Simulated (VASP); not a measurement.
# CsLuS2 (R-3m) in VASP: single point with PBEsol

Aim: the single point of CsLuS2 with PBEsol.

Everything below comes from runs of VASP 6.6.1. Logs are shortened: lines on timing, memory, paths and dates and some standing lists are left out, and cuts for length are marked.

## 1. The cell of the first run

Symmetry: R-3m, No. 166, trigonal system. Conventional cell: a = 3.954 Å, b = 3.954 Å, c = 23.703 Å, α = 90.00°, β = 90.00°, γ = 120.00°. Within 3.6 Å of Lu (site symmetry -3m) lie 6 S at 2.69 Å. S (site symmetry 3m) has 3 Lu at 2.69 Å and 3 Cs at 3.40 Å and 3 S at 3.66 Å within 3.7 Å. Cs (site symmetry -3m) has 6 S at 3.40 Å and 6 Cs at 3.95 Å and 6 Lu at 4.56 Å within 4.6 Å.

## 2. Single point, PBEsol

INCAR

```
SYSTEM = CsLuS2
PREC = Accurate ; ENCUT = 600
EDIFF = 1E-6 ; ISMEAR = 1
SIGMA = 0.1263 ; LREAL = .False.
LASPH = .True. ; NELM = 120
ALGO = Normal ; ISIF = 2
LWAVE = .False. ; LCHARG = .False.
GGA = PS ; NBANDS = 31
GGA_COMPAT = .False.
```

KPOINTS

```
regular mesh
0
Gamma
  6 6 6
  0 0 0
```

POSCAR

```
CsLuS2
1.0
    1.9769158668      3.4241187237      0.0000001500
   -1.9769158668      3.4241187237      0.0000001500
    0.0000000000     -2.2827461618      7.9008678344
Lu S Cs
1 2 1
Direct
    0.5000000000      0.5000000000      0.5000000000
    0.2269745575      0.2269745575      0.6809236725
    0.7730254425      0.7730254425      0.3190763275
    0.0000000000      0.0000000000      0.0000000000
```

Potentials or basis: VASP PAW PBE potentials, release 64 (Lu, S, Cs_sv).

The run is started by

```
$ cat potpaw_PBE.64/Lu/POTCAR potpaw_PBE.64/S/POTCAR potpaw_PBE.64/Cs_sv/POTCAR > POTCAR
$ mpirun -np 1 vasp_std > vasp.out
```

OUTCAR:

```text
SYSTEM = CsLuS2
   PREC = Accurate
   ENCUT = 600
   EDIFF = 1E-6
   ISMEAR = 1
   LREAL = .False.
   LASPH = .True.
   NELM = 120
   ISIF = 2
   GGA = PS

 ion  position               nearest neighbor table
   1  0.500  0.500  0.500-   2 2.69   2 2.69   3 2.69   3 2.69   2 2.69   3 2.69
   2  0.227  0.227  0.681-   1 2.69   1 2.69   1 2.69
   3  0.773  0.773  0.319-   1 2.69   1 2.69   1 2.69
   4  0.000  0.000  0.000-

  LATTYP: Found a trigonal (rhomboedric) cell.
 ALAT       =     8.2240283667
 COS(alpha) =     0.8844321136

  Lattice vectors:

 A1 = (  -1.9769158668,   1.1413725619,   7.9008679844)
 A2 = (   0.0000000000,  -2.2827461618,   7.9008678344)
 A3 = (   1.9769158668,   1.1413725619,   7.9008679844)

Analysis of symmetry for initial positions (statically):
=====================================================================
 Subroutine PRICEL returns:
 Original cell was already a primitive cell.

 Routine SETGRP: Setting up the symmetry group for a
 trigonal (rhombohedral) supercell.

 Subroutine GETGRP returns: Found 12 space group operations
 (whereof 12 operations were pure point group operations)
 out of a pool of 12 trial point group operations.

The static configuration has the point symmetry D_3d.

Analysis of symmetry for dynamics (positions and initial velocities):
=====================================================================
 Subroutine PRICEL returns:
 Original cell was already a primitive cell.

 Routine SETGRP: Setting up the symmetry group for a
 trigonal (rhombohedral) supercell.

 Subroutine GETGRP returns: Found 12 space group operations
 (whereof 12 operations were pure point group operations)
 out of a pool of 12 trial point group operations.

The dynamic configuration has the point symmetry D_3d.

 Subroutine INISYM returns: Found 12 space group operations
 (whereof 12 operations are pure point group operations),
 and found     1 'primitive' translations

----------------------------------------------------------------------------------------

                                     Primitive cell

  volume of cell :     106.9650

  direct lattice vectors                    reciprocal lattice vectors
     1.976915867  3.424118724  0.000000150     0.252919210  0.146022972  0.042189464
    -1.976915867  3.424118724  0.000000150    -0.252919210  0.146022972  0.042189464
     0.000000000 -2.282746162  7.900867834     0.000000000 -0.000000006  0.126568373

  length of vectors
     3.953831734  3.953831734  8.224028367     0.295077594  0.295077594  0.126568373

  position of ions in fractional coordinates (direct lattice)
     0.500000000  0.500000000  0.500000000
     0.226974558  0.226974558  0.680923673
     0.773025442  0.773025442  0.319076327
     0.000000000  0.000000000  0.000000000

  ion indices of the primitive-cell ions
   primitive index   ion index
                 1           1
                 2           2
                 3           3
                 4           4

----------------------------------------------------------------------------------------

 KPOINTS: regular mesh

Automatic generation of k-mesh.
 Grid dimensions read from file:
 generate k-points for:    6    6    6

 Generating k-lattice:

  Cartesian coordinates                     Fractional coordinates (reciprocal lattice)
     0.042153202  0.024337162  0.007031577     0.166666667 -0.000000000  0.000000000
    -0.042153202  0.024337162  0.007031577    -0.000000000  0.166666667  0.000000000
     0.000000000 -0.000000001  0.021094729     0.000000000  0.000000000  0.166666667

  Length of vectors
     0.049179599  0.049179599  0.021094729

  Shift w.r.t. Gamma in fractional coordinates (k-lattice)
     0.000000000  0.000000000  0.000000000

 Subroutine IBZKPT returns following result:
 ===========================================

 Found     32 irreducible k-points:

 Following reciprocal coordinates:
            Coordinates               Weight
  0.000000  0.000000  0.000000      1.000000
  0.166667 -0.000000  0.000000      6.000000
  0.333333 -0.000000  0.000000      6.000000
  0.500000 -0.000000  0.000000      3.000000
  0.166667  0.166667  0.000000      6.000000
  0.333333  0.166667  0.000000     12.000000
[... 16 lines left out ...]
  0.333333  0.333333  0.166667      6.000000
  0.500000  0.333333  0.166667     12.000000
 [... further k-points ...]
   k-points           NKPTS =     32   k-points in BZ     NKDIM =     32   number of bands    NBANDS=     31
   number of dos      NEDOS =    301   number of ions     NIONS =      4
   total plane-waves  NPLWV =  71680
   dimension x,y,z NGX =    32 NGY =   32 NGZ =   70
   dimension x,y,z NGXF=    64 NGYF=   64 NGZF=  140
   ions per type =               1   2   1
   NGX,Y,Z   is equivalent  to a cutoff of  13.45, 13.45, 14.15 a.u.
   NGXF,Y,Z  is equivalent  to a cutoff of  26.91, 26.91, 28.30 a.u.
 SYSTEM =  CsLuS2
   PREC   = accura    normal or accurate (medium, high low for compatibility)
   ISTART =      0    job   : 0-new  1-cont  2-samecut
   ICHARG =      2    charge: 1-file 2-atom 10-const
   ISPIN  =      1    spin polarized calculation?
   LNONCOLLINEAR =      F non collinear calculations
   LSORBIT =      F    spin-orbit coupling
   LASPH  =      T    aspherical Exc in radial PAW
   ENCUT  =  600.0 eV  44.10 Ry    6.64 a.u.   7.90  7.90 16.43*2*pi/ulx,y,z
   NELM   =    120;   NELMIN=  2; NELMDL= -5     # of ELM steps
   EDIFF  = 0.1E-05   stopping-criterion for ELM
   LREAL  =      F    real-space projection
   EDIFFG = 0.1E-04   stopping-criterion for IOM
   NSW    =      0    number of steps for IOM
   IBRION =     -1    ionic relax: 0-MD 1-quasi-New 2-CG
   NFREE  =      0    steps in history (QN), initial steepest desc. (CG)
   ISIF   =      2    stress and relaxation
   ISYM   =      2    0-nonsym 1-usesym 2-fastsym
   POTIM  = 0.5000    time-step for ionic-motion
   TEBEG  =    0.0;   TEEND  =   0.0 temperature during run
   PSTRESS=    0.0 pullay stress
   NELECT =      46.0000    total number of electrons
   NUPDOWN=      -1.0000    fix difference up-down
   EMIN   =  10.00;   EMAX   =-10.00  energy-range for DOS
   EFERMI =   0.00;   METHOD = LEGACY
   ISMEAR =     1;   SIGMA  =   0.13  broadening in eV -4-tet -1-fermi 0-gaus
   EFERMI_NEDOS =   21; number of points for ismear=-14 and -15
   IALGO  =     38    algorithm
   IMIX   =      4    mixing-type and parameters
     AMIX     =   0.40;   BMIX     =  1.00
     AMIX_MAG =   1.60;   BMIX_MAG =  1.00
  volume/ion in A,a.u.               =      26.74       180.46
  Fermi-wavevector in a.u.,A,eV,Ry     =   1.235701  2.335137 20.775521  1.526958
  Thomas-Fermi vector in A             =   2.370340
   LORBIT       =      0    0 simple, 1 ext, 2 COOP (PROOUT), +10 PAW based schemes
   GGA     = PS    functional components
   LHFCALC =     F    Hartree Fock is set to
   AEXX    =    0.0000 exact exchange contribution
   IVDW    =     0    specifies the selected vdW correction
   LEPSILON=     F    determine dielectric tensor
   LRPA    =     F    only Hartree local field effects (RPA)
 non-spin polarized calculation
 Methfessel and Paxton  Order N= 1 SIGMA  =   0.13
  energy-cutoff  :      600.00
  volume of cell :      106.97
 maximum number of plane-waves:      3600
   NGX = 15   NGY = 15   NGZ = 33

 number of electron      45.9999997 magnetization

 Free energy of the ion-electron system (eV)
  ---------------------------------------------------
  ext. energy  EPLUGINS =         0.00000000
  ---------------------------------------------------
  free energy    TOTEN  =       -21.98854597 eV

  energy without entropy =      -21.98909265  energy(sigma->0) =      -21.98872820

 E-fermi :   2.4966     XC(G=0):  -9.7370

 val. band max:        2.4246223198   @ k =   0.0000   0.0000   0.0000
 cond. band min:       4.2538360043   @ k =   0.5000   0.5000   0.0000
 fundamental gap:      1.8292136844
 Fermi energy:         2.4965639338

 k-point     1 :       0.0000    0.0000    0.0000
  band No.  band energies     occupation
      1     -52.4926      2.00000
      2     -23.2382      2.00000
      3     -23.1195      2.00000
      4     -23.1195      2.00000
      5     -18.8321      2.00000
      6      -9.3574      2.00000
[... 23 lines left out ...]
     30       7.8449      0.00000
     31       8.2616      0.00000

 k-point     2 :       0.1667   -0.0000    0.0000
  band No.  band energies     occupation
      1     -52.4918      2.00000
      2     -23.2312      2.00000
      3     -23.1535      2.00000
      4     -23.1268      2.00000
      5     -18.7754      2.00000
      6      -9.1765      2.00000
[... 23 lines left out ...]
     30       8.1003      0.00000
     31       9.0108      0.00000

 k-point     3 :       0.3333   -0.0000    0.0000
  band No.  band energies     occupation
      1     -52.4903      2.00000
      2     -23.2237      2.00000
      3     -23.2141      2.00000
      4     -23.1415      2.00000
      5     -18.6579      2.00000
      6      -8.8165      2.00000
[... 23 lines left out ...]
     30       8.9295      0.00000
     31       9.2122      0.00000

 k-point     4 :       0.5000   -0.0000    0.0000
  band No.  band energies     occupation
      1     -52.4895      2.00000
      2     -23.2544      2.00000
      3     -23.2093      2.00000
      4     -23.1488      2.00000
      5     -18.5970      2.00000
      6      -8.7483      2.00000
[... 23 lines left out ...]
     30       9.5189      0.00000
     31       9.5484      0.00000

 k-point     5 :       0.1667    0.1667    0.0000
  band No.  band energies     occupation
      1     -52.4918      2.00000
      2     -23.2312      2.00000
      3     -23.1535      2.00000
      4     -23.1268      2.00000
      5     -18.7754      2.00000
      6      -9.2001      2.00000
[... 23 lines left out ...]
     30       8.3777      0.00000
     31       8.7824      0.00000
[... 542 lines left out ...]
     30       9.0945      0.00000
     31       9.5112      0.00000

 k-point    22 :      -0.3333    0.1667    0.1667
  band No.  band energies     occupation
      1     -52.4895      2.00000
      2     -23.2365      2.00000
      3     -23.2097      2.00000
      4     -23.1666      2.00000
      5     -18.5974      2.00000
      6      -8.6532      2.00000
[... 23 lines left out ...]
     30       8.9982      0.00000
     31       9.0565      0.00000

 k-point    23 :       0.3333    0.3333    0.1667
  band No.  band energies     occupation
      1     -52.4903      2.00000
      2     -23.2237      2.00000
      3     -23.2141      2.00000
      4     -23.1415      2.00000
      5     -18.6579      2.00000
      6      -8.8508      2.00000
[... 23 lines left out ...]
     30       8.6121      0.00000
     31       9.1057      0.00000

 k-point    24 :       0.5000    0.3333    0.1667
  band No.  band energies     occupation
      1     -52.4895      2.00000
      2     -23.2365      2.00000
      3     -23.2097      2.00000
      4     -23.1666      2.00000
      5     -18.5974      2.00000
      6      -8.5924      2.00000
[... 23 lines left out ...]
     30       8.9659      0.00000
     31       9.1237      0.00000

 [... further k-points ...]

------------------------ aborting loop because EDIFF is reached ----------------------------------------

  FORCE on cell =-STRESS in cart. coord.  units (eV):
  Direction    XX          YY          ZZ          XY          YZ          ZX
  --------------------------------------------------------------------------------------
  -------------------------------------------------------------------------------------
  Total        0.1400831      0.1400831      0.1796146     -0.0000000     -0.0000000      0.0000000
  in kB        2.0982370      2.0982370      2.6903598     -0.0000000     -0.0000000      0.0000000
  external PRESSURE =       2.2956113 kB  Pullay stress =       0.0000000 kB

 VOLUME and BASIS-vectors are now :
 -----------------------------------------------------------------------------
  energy-cutoff  :      600.00
  volume of cell :      106.97
      direct lattice vectors                 reciprocal lattice vectors
     1.976915867  3.424118724  0.000000150     0.252919210  0.146022972  0.042189464
    -1.976915867  3.424118724  0.000000150    -0.252919210  0.146022972  0.042189464
     0.000000000 -2.282746162  7.900867834     0.000000000 -0.000000006  0.126568373

 POSITION                                       TOTAL-FORCE (eV/Angst)
 -----------------------------------------------------------------------------------
      0.00000      2.28275      3.95043         0.000000     -0.000000      0.000000
      0.00000     -0.00000      5.37989        -0.000000     -0.000000      0.020826
      0.00000      4.56549      2.52098        -0.000000      0.000000     -0.020826
      0.00000      0.00000      0.00000        -0.000000      0.000000      0.000000
 -----------------------------------------------------------------------------------
    total drift:                               -0.000000      0.000000     -0.000000

  FREE ENERGIE OF THE ION-ELECTRON SYSTEM (eV)
  ---------------------------------------------------
  free  energy   TOTEN  =       -21.9885459677 eV

  energy  without entropy=      -21.9890926505  energy(sigma->0) =      -21.98872820
```

Wall time 3.5 min (1 thread of Intel Xeon 8259CL, shared host); peak memory 0.34 GiB.

Results:

```yaml
Free_energy: -21.9885 eV
Pressure: 0.2 GPa
Largest_force: 0.021 eV/Å
Band_gap_on_the_k_mesh: 1.83 eV (least direct gap 2.54 eV)
```

Forces in eV/Å, atoms in the order of the input:
```
Lu   0.000  0.000  0.000
S    0.000  0.000  0.021
S    0.000  0.000 -0.021
Cs   0.000  0.000  0.000
```

Levels at points of the mesh, in eV from the valence-band top:
| k point | band 19 | band 20 | band 21 | band 22 | band 23 | band 24 | band 25 | band 26 | band 27 | band 28 |
| --- | --- | --- | --- | --- | --- | --- | --- | --- | --- | --- |
| (0.00, 0.00, 0.00) | -1.81 | -1.81 | -0.10 | 0.00 | 0.00 | 2.74 | 3.60 | 3.63 | 3.63 | 5.25 |
| (0.50, 0.00, 0.00) | -2.60 | -1.50 | -1.33 | -1.29 | -0.98 | 2.59 | 3.00 | 5.04 | 5.25 | 5.70 |
| (0.50, 0.50, 0.00) | -2.10 | -1.92 | -1.63 | -0.82 | -0.71 | 1.83 | 4.05 | 5.06 | 5.55 | 5.92 |
| (0.00, 0.00, 0.50) | -1.76 | -1.76 | -0.94 | -0.10 | -0.10 | 3.14 | 3.68 | 3.72 | 3.72 | 5.30 |

Caveat: the PAW data sets were made with another functional, which shifts forces and pressure a little; spin-orbit coupling is left out, which moves the levels of the heavy elements.
